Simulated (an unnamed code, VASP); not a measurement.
# Si2WN4: VASP beside the unnamed code, part 2 of 2

Wanted: the spread between two codes on one cell, functional and k mesh. The cell is taken from a series of runs on this material, whose earlier steps may have relaxed, scaled, displaced or heated it; both programs get it as it stands.

VASP 6.6.1 and the unnamed code.

So far: The starting structure; the unnamed code: single point, HSE06; VASP: single point, HSE06.

### Step 3. VASP: single point, HSE06 (continued)

Level of this step: HSE06, no spin polarisation; plane waves and PAW (W, N, Si) (VASP).

Numbers of over 12 decimals in the logs are rounded to 6 here.

From OUTCAR (step 3):

```text
ion  position               nearest neighbor table
   1  0.000  0.000  0.500-   2 2.10   3 2.10   2 2.10   3 2.10   2 2.10   3 2.10
   2  0.333  0.667  0.534-   6 1.75   1 2.10   1 2.10   1 2.10
   3  0.333  0.667  0.466-   7 1.75   1 2.10   1 2.10   1 2.10
   4  0.667  0.333  0.594-   6 1.76   6 1.76   6 1.76
   5  0.667  0.333  0.406-   7 1.76   7 1.76   7 1.76
   6  0.333  0.667  0.581-   2 1.75   4 1.76   4 1.76   4 1.76
   7  0.333  0.667  0.419-   3 1.75   5 1.76   5 1.76   5 1.76

  LATTYP: Found a hexagonal cell.
 ALAT       =     2.9139614646
 C/A-ratio  =    12.7661262690

 Subroutine GETGRP returns: Found 12 space group operations
 (whereof 12 operations were pure point group operations)

The static configuration has the point symmetry D_3h.

 Found      7 irreducible k-points:

   k-points           NKPTS =      7   k-points in BZ     NKDIM =     36   number of bands    NBANDS=     24

   dimension x,y,z NGX =    24 NGY =   24 NGZ =  280
   dimension x,y,z NGXF=    48 NGYF=   48 NGZF=  560

   ENCUT  =  520.0 eV  38.22 Ry    6.18 a.u.   5.42  5.42 69.17*2*pi/ulx,y,z

   NELECT =      34.0000    total number of electrons

 k-points in reciprocal lattice and weights: Automatic mesh
   0.00000000  0.00000000  0.00000000       0.028
   0.16666667  0.00000000  0.00000000       0.167
   0.33333333  0.00000000  0.00000000       0.167
   0.50000000  0.00000000  0.00000000       0.083
   0.16666667  0.16666667  0.00000000       0.167
   0.33333333  0.16666667  0.00000000       0.333
   0.33333333  0.33333333  0.00000000       0.056

  exchange ACFDT corr.  =         0.00000000  see jH, gK, PRB 81, 115126

 dipolmoment           0.000000      0.000000     -0.000000 electrons x Angstroem

 average (electrostatic) potential at core
       1 -43.7591       2 -65.5822       3 -65.5822       4 -65.6133       5 -65.6133
       6 -88.4399       7 -88.4400

 E-fermi :  -2.1736

 k-point     1 :       0.0000    0.0000    0.0000
  band No.  band energies     occupation
    ...
     13      -6.6057      2.00000
     14      -5.2882      2.00000
     15      -5.2882      2.00000
     16      -5.2404      2.00000
     17      -2.2232      2.00000
     18       1.5065      0.00000
     19       1.5065      0.00000
     20       2.3132      0.00000
     21       2.3132      0.00000
     22       2.3954      0.00000
    ...

 k-point     2 :       0.1667    0.0000    0.0000
  band No.  band energies     occupation
    ...
     13      -6.3954      2.00000
     14      -5.8613      2.00000
     15      -5.8295      2.00000
     16      -5.1114      2.00000
     17      -2.9481      2.00000
     18       1.3490      0.00000
     19       1.5240      0.00000
     20       2.2252      0.00000
     21       3.0748      0.00000
     22       3.5253      0.00000
    ...

 k-point     3 :       0.3333    0.0000    0.0000
  band No.  band energies     occupation
    ...
     13      -6.6966      2.00000
     14      -6.1051      2.00000
     15      -5.3469      2.00000
     16      -5.0709      2.00000
     17      -3.8061      2.00000
     18       1.7197      0.00000
     19       1.8309      0.00000
     20       1.9772      0.00000
     21       2.8155      0.00000
     22       3.7140      0.00000
    ...

  Total       -4.2417680     -4.2417680     -3.5279122      0.0000000     -0.0000000      0.0000000
  in kB      -24.8437020    -24.8437020    -20.6627048      0.0000000     -0.0000000      0.0000000
  external PRESSURE =     -23.4500363 kB  Pullay stress =       0.0000000 kB

  energy-cutoff  :      520.00
  volume of cell :      273.55
      direct lattice vectors                 reciprocal lattice vectors
     2.913961465  0.000000000  0.000000000     0.343175437  0.198132431 -0.000000000
    -1.456980732  2.523564654  0.000000000     0.000000000  0.396264862  0.000000000
     0.000000000  0.000000000 37.200000000     0.000000000 -0.000000000  0.026881720

 POSITION                                       TOTAL-FORCE (eV/Angst)
 -----------------------------------------------------------------------------------
      0.00000      0.00000     18.60000         0.000000     -0.000000      0.000000
     -0.00000      1.68238     19.85424         0.000000      0.000000     -0.200504
     -0.00000      1.68238     17.34576         0.000000     -0.000000      0.200504
      1.45698      0.84119     22.10606        -0.000000     -0.000000     -0.397025
      1.45698      0.84119     15.09394        -0.000000     -0.000000      0.397025
     -0.00000      1.68238     21.60187         0.000000      0.000000     -0.028650
     -0.00000      1.68238     15.59813         0.000000      0.000000      0.028650
 -----------------------------------------------------------------------------------
    total drift:                               -0.000000     -0.000000      0.000027

  FREE ENERGIE OF THE ION-ELECTRON SYSTEM (eV)
  ---------------------------------------------------
  free  energy   TOTEN  =       -75.9707149421 eV

  energy  without entropy=      -75.9707149421  energy(sigma->0) =      -75.97071494

 vacuum level on the upper side and lower side of the slab         3.435         3.435

 total charge
# of ion       s       p       d       tot
------------------------------------------
    1        0.697   0.911   4.543   6.152
    2        1.236   2.593   0.000   3.829
    3        1.236   2.593   0.000   3.829
    4        1.226   2.686   0.000   3.911
    5        1.226   2.686   0.000   3.911
    6        0.688   0.965   0.000   1.653
    7        0.688   0.965   0.000   1.653
--------------------------------------------------
tot          6.996  13.399   4.543  24.938

[... 3 further parts left out ...]
```

This run has no spin polarisation, so a moment on W, if there is one, isn't seen. The data set W keeps the semicore shell frozen, which is cheaper and a little less accurate.

### Step 4. Comparison

Known differences besides the potentials themselves: exact exchange at q = 0 is treated differently, which shows on coarse meshes; VASP keeps PBE cores, the unnamed code makes them for the functional; fixed occupations in the unnamed code, narrow Gaussian smearing in VASP; the unnamed code cuts the interaction across the vacuum, VASP repeats the sheet with a dipole correction (LDIPOL); the data sets hold 42 valence electrons in the unnamed code (on its PAW soft_1 files) and 34 in VASP; the cutoff is 420 eV in the unnamed code and 520 eV in VASP; VASP takes a coarser grid for exact exchange (PRECFOCK = Fast). Total energies have different zeros and are not compared.

The two programs side by side:

```
              quantity  unnamed  VASP  difference
gap on the k mesh (eV)   2.611  2.614      -0.002
```

A gap on the mesh is an upper bound, since the band edges may lie between its points; neither run holds spin-orbit coupling, which can move the band edges of a compound of W. Where the cell holds vacuum, a pressure given here is an average over it and none of the material.

### Step 5. Summary of results

```yaml
difference_in_gap_on_the_k_mesh_single_point_hse06: -0.0025 eV
```

In words: The difference in gap on the k mesh is -0.0025 eV (single point, HSE06), within the 0.08 eV picked in this series as the mark of a large difference. The data sets hold unlike numbers of valence electrons (42 in the unnamed code and 34 in VASP), so part of the differences may come from the potentials. Such differences can come from data sets, numerical settings and the points named under the comparisons, not from the functional's error against experiment.

Wall times of the underlying runs (HSE06, Si2WN4, 7 atoms, k-mesh 6×6×1), on shared hosts:

| program | run | cutoff | hardware | wall time |
| --- | --- | --- | --- | --- |
| VASP | SCF | 520 eV | 1 × NVIDIA H100 80GB HBM3 (shared with other runs) with 1 MPI rank × 3 threads of AMD EPYC 7R13 (Zen 3) | not given |
| unnamed code | SCF and bands | 420 eV | 4 threads of Arm Neoverse V1 | 57 s |

[Lines on the potential files, build, host, timing and source positions are cut from VASP's logs without a mark.]

[Logs are printed without paths, hosts, clocks, repeated set-up lines and the standing remarks that a program may print on its own settings, such as how far it seeks lower states.]

[Hosts, paths, dates, database ids (printed as entryN), source tags and the programs' standing remarks are cut or masked in the printed files.]

[VASP runs that did not converge can be left out without a line of their own.]
